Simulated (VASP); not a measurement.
Output of a VASP run:

**OSZICAR**
```
...
DAV:  13    -0.612065498547E+02   -0.25522E-07   -0.93464E-07  2914   0.788E-03
   1 F= -.61206550E+02 E0= -.61206365E+02  d E =-.612065E+02
       N       E                     dE             d eps       ncg     rms          rms(c)
DAV:   1    -0.612286443411E+02   -0.22095E-01   -0.48373E+00  3902   0.163E+01    0.889E-01
DAV:   2    -0.612269702666E+02    0.16741E-02   -0.16799E-01  5004   0.339E+00    0.499E-01
DAV:   3    -0.612226413364E+02    0.43289E-02   -0.13799E-02  5918   0.903E-01    0.114E-01
DAV:   4    -0.612225305763E+02    0.11076E-03   -0.10355E-03  6264   0.213E-01    0.484E-02
DAV:   5    -0.612225222574E+02    0.83189E-05   -0.11185E-04  6552   0.719E-02    0.255E-02
DAV:   6    -0.612225222860E+02   -0.28575E-07   -0.21579E-05  5712   0.329E-02    0.837E-03
DAV:   7    -0.612225225837E+02   -0.29770E-06   -0.19779E-06  2962   0.117E-02
   2 F= -.61222523E+02 E0= -.61222316E+02  d E =-.159727E-01
       N       E                     dE             d eps       ncg     rms          rms(c)
DAV:   1    -0.612275364572E+02   -0.50142E-02   -0.19378E+00  3902   0.103E+01    0.560E-01
DAV:   2    -0.612269674531E+02    0.56900E-03   -0.67271E-02  4986   0.215E+00    0.317E-01
DAV:   3    -0.612252686658E+02    0.16988E-02   -0.59407E-03  5924   0.585E-01    0.723E-02
DAV:   4    -0.612252251047E+02    0.43561E-04   -0.42086E-04  6240   0.136E-01    0.308E-02
DAV:   5    -0.612252216060E+02    0.34987E-05   -0.45962E-05  6544   0.457E-02    0.176E-02
DAV:   6    -0.612252214776E+02    0.12838E-06   -0.93513E-06  4430   0.221E-02
   3 F= -.61225221E+02 E0= -.61225366E+02  d E =-.186716E-01
       N       E                     dE             d eps       ncg     rms          rms(c)
DAV:   1    -0.613185875927E+02   -0.93366E-01   -0.53322E+00  4806   0.224E+01    0.248E+00
DAV:   2    -0.612443752136E+02    0.74212E-01   -0.36584E-01  5840   0.457E+00    0.109E+00
DAV:   3    -0.612199263373E+02    0.24449E-01   -0.70833E-02  6352   0.262E+00    0.363E-01
DAV:   4    -0.612194265440E+02    0.49979E-03   -0.15519E-02  6480   0.699E-01    0.240E-01
DAV:   5    -0.612200336583E+02   -0.60711E-03   -0.16176E-03  5872   0.232E-01    0.150E-01
DAV:   6    -0.612205291619E+02   -0.49550E-03   -0.19596E-03  7122   0.228E-01    0.307E-02
DAV:   7    -0.612205202257E+02    0.89363E-05   -0.94120E-05  4924   0.680E-02    0.149E-02
DAV:   8    -0.612205198013E+02    0.42436E-06   -0.12761E-05  6140   0.272E-02    0.588E-03
DAV:   9    -0.612205197486E+02    0.52743E-07   -0.45319E-07  2232   0.704E-03
   4 F= -.61220520E+02 E0= -.61220999E+02  d E =0.470173E-02
       N       E                     dE             d eps       ncg     rms          rms(c)
DAV:   1    -0.612658951292E+02   -0.45375E-01   -0.20817E+00  4814   0.140E+01    0.158E+00
DAV:   2    -0.612368574982E+02    0.29038E-01   -0.14188E-01  5408   0.284E+00    0.652E-01
DAV:   3    -0.612277021326E+02    0.91554E-02   -0.23403E-02  5778   0.161E+00    0.251E-01
DAV:   4    -0.612274137250E+02    0.28841E-03   -0.73195E-03  6584   0.469E-01    0.161E-01
DAV:   5    -0.612276417997E+02   -0.22807E-03   -0.56918E-04  5568   0.144E-01    0.947E-02
DAV:   6    -0.612278220353E+02   -0.18024E-03   -0.80753E-04  7148   0.149E-01    0.198E-02
DAV:   7    -0.612278183046E+02    0.37307E-05   -0.33245E-05  4844   0.416E-02    0.986E-03
DAV:   8    -0.612278182528E+02    0.51839E-07   -0.48274E-06  4468   0.181E-02
   5 F= -.61227818E+02 E0= -.61228100E+02  d E =-.259678E-02
```

OUTCAR:
```
------------------------ aborting loop because EDIFF is reached ----------------------------------------
  FORCE on cell =-STRESS in cart. coord.  units (eV):
  Direction    XX          YY          ZZ          XY          YZ          ZX
  --------------------------------------------------------------------------------------
  Total       -0.0582020     -0.0582020      0.0576777     -0.0000000      0.0000000      0.0000000
  in kB       -1.3595340     -1.3595340      1.3472872     -0.0000000      0.0000000      0.0000000
  external PRESSURE =      -0.4572603 kB  Pullay stress =       0.0000000 kB
  volume of cell :       68.59
      direct lattice vectors                 reciprocal lattice vectors
     4.886493231 -0.000000000  0.000000000     0.204645735  0.000000000  0.000000000
    -0.000000000  4.886493231  0.000000000     0.000000000  0.204645735  0.000000000
     0.000000000  0.000000000  2.872524192     0.000000000  0.000000000  0.348125876
  FREE ENERGIE OF THE ION-ELECTRON SYSTEM (eV)
  ---------------------------------------------------
  free  energy   TOTEN  =       -61.2278182528 eV

  energy  without entropy=      -61.2286648648  energy(sigma->0) =      -61.22810046

 reached required accuracy - stopping structural energy minimisation
```
(Selected blocks of OUTCAR.)

File POSCAR:
```
NbO2
1
    4.9148402921     0.0000000000     0.0000000000
    0.0000000000     4.9148402921     0.0000000000
    0.0000000000     0.0000000000     2.8351304184
Nb O
2 4
Direct
  0.5000000000   0.5000000000   0.5000000000
  0.0000000000   1.0000000000   1.0000000000
  0.7144344188   0.7144344188   1.0000000000
  0.2855655812   0.2855655812   0.0000000000
  0.7855655812   0.2144344188   0.5000000000
  0.2144344188   0.7855655812   0.5000000000
```

Q: Write an INCAR and KPOINTS that could have produced this output.

A: One answer among several that fit: the input of the run itself, LDA (Ceperley-Alder, Perdew-Zunger), plane waves, VASP's LDA PAW potentials (set 64).

### INCAR
```
SYSTEM  =  NbO2
PREC  =  Accurate; ENCUT  =  520; LREAL  =  .False.
LASPH  =  .True.
EDIFF  =  1E-6; NELM  =  100; ALGO  =  Normal
LMAXMIX  =  4
ISMEAR  =  1; SIGMA  =  0.1
IBRION  =  2; NSW  =  60; ISIF  =  3
EDIFFG  =  -0.02
LWAVE  =  .False.; LCHARG  =  .False.
```

**KPOINTS**
```
Automatic mesh
0
Gamma
6 6 10
0 0 0
```

POTCAR, in this order: Nb_sv O (LDA.64 set). Program: vasp_std.

The structure comes from a computed database's NbO2 entry (P4_2/mnm); how it stands against other phases isn't given here. This run relaxes it. Symmetry was kept, so distortions that lower it aren't found. The start is the result of an earlier pass.
